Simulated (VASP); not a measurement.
```yaml
crystal:
  lattice:
    - [2.96561, 0.00000, 0.00000]
    - [0.00000, 2.94785, 0.00000]
    - [0.00000, 0.00000, 2.91001]
  atoms:
    - { symbol: Al, position: [0.50000, 0.50000, 0.50000] }
    - { symbol: Ni, position: [0.00948, 0.00000, 0.00000] }
```

The base run (VASP): PBE GGA, plane waves, VASP's PBE PAW potentials (set 64). Settings: 400 eV cut-off, 11×11×11 Γ-centred mesh, first-order Methfessel-Paxton smearing of 0.10 eV, potentials Al Ni.

The base run took about 10 core-seconds. Times come from single runs on busy shared machines, so they are rough: good to a factor of about 2.

Pressures at a finite cut-off, 400 eV in the base run, hold a Pulay part. The rows that change only ENCUT show its size.

```csv
setting,cost over the base run,electronic steps,bands,pressure (GPa)
base run,reference,13,10,-7.03
ENCUT = 520,within a factor of 2,13,10,-6.74
"ENCUT = 520, POTCAR Al Ni_pv (PBE.64 set)",within a factor of 2,12,13,-7.86
"ENCUT = 520, POTCAR Al_GW Ni (PBE.64 set)",within a factor of 2,13,10,-6.91
ENCUT = 800,about 3 times,13,10,-6.73
"ENCUT = 800, POTCAR Al_sv_GW Ni (PBE.64 set)",…,…,…,…
```

### Question
Fill in the missing entries.

### Answer

- ENCUT = 800, POTCAR Al_sv_GW Ni (PBE.64 set), cost over the base run: about 5 times
- ENCUT = 800, POTCAR Al_sv_GW Ni (PBE.64 set), electronic steps: 15
- ENCUT = 800, POTCAR Al_sv_GW Ni (PBE.64 set), bands: 14
- ENCUT = 800, POTCAR Al_sv_GW Ni (PBE.64 set), pressure (GPa): -7.05

Left out are runs that failed, have no time on record or changed the cell.

The compound is NiAl in the CsCl type structure. The cell was not relaxed at this level, it is distorted from the ideal structure.
